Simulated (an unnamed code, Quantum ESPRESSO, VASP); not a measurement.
**Code comparison for CoGe (P2_13, 8 atoms in the cell)**

Self-consistent single point.

```xyz
8
Lattice="4.5795 0.0000 0.0000 0.0000 4.5795 0.0000 0.0000 0.0000 4.5795" Properties=species:S:1:pos:R:3 pbc="T T T"
Co     0.6266     0.6266     0.6266
Co     1.6631     3.9529     2.9163
Co     2.9163     1.6631     3.9529
Co     3.9529     2.9163     1.6631
Ge     3.8459     3.8459     3.8459
Ge     3.0233     0.7336     1.5561
Ge     1.5561     3.0233     0.7336
Ge     0.7336     1.5561     3.0233
```

All programs got the same cell, k-point mesh and kind of occupations (in the unnamed code's words: kpoints.mp_grid.grid = 5 5 5; scf.occupations.method = gaussian; scf.occupations.width = 0.1 eV); potentials, basis and cutoffs are each program's usual ones.

| code | model | pressure (GPa) | largest force (eV/Å) | cutoff |
|---|---|---|---|---|
| VASP | PBEsol, VASP's PBE PAW potentials (set 64) | -2.45 | 0.039 | 300 eV |
| Quantum ESPRESSO | PBEsol, PSlibrary PAW (PBE) pseudopotentials | 0.71 | 0.109 | 50 Ry |
| unnamed code | PBEsol, default PAW files made with PBE | -1.35 | 0.033 | 420 eV |

The spread over the programs that give each value: pressure within 3.16 GPa; largest force within 0.076 eV/Å.

The starting cell comes from a database of computed structures (which also holds hypothetical and non-ambient phases and stackings), without a prior relaxation at this level. On the unnamed code's run: Spin polarisation is off.

Question: Why do the programs differ, and what cannot be compared?

Answer: Differences of this kind can come from the potentials, where these differ, and from what each basis and cutoff leave unconverged. The valence holds different numbers of electrons (VASP 92, Quantum ESPRESSO 52, the unnamed code 124). The zero of total energies and Fermi levels follows the potentials and each program's conventions, so they are not compared here. The unnamed code's pressure is given at a fixed set of plane waves, as the other plane-wave codes print theirs; with its correction for the finite basis it is -1.24 GPa.

VASP's run is marked for a possible Pulay error in its stress at this cutoff; no cutoff test was made.

Left out of this page: ABINIT (stopped by limits of time or memory); GPAW, CP2K, Elk and FLEUR (not drawn, or without a comparable value).

Keys are those of the unnamed code.
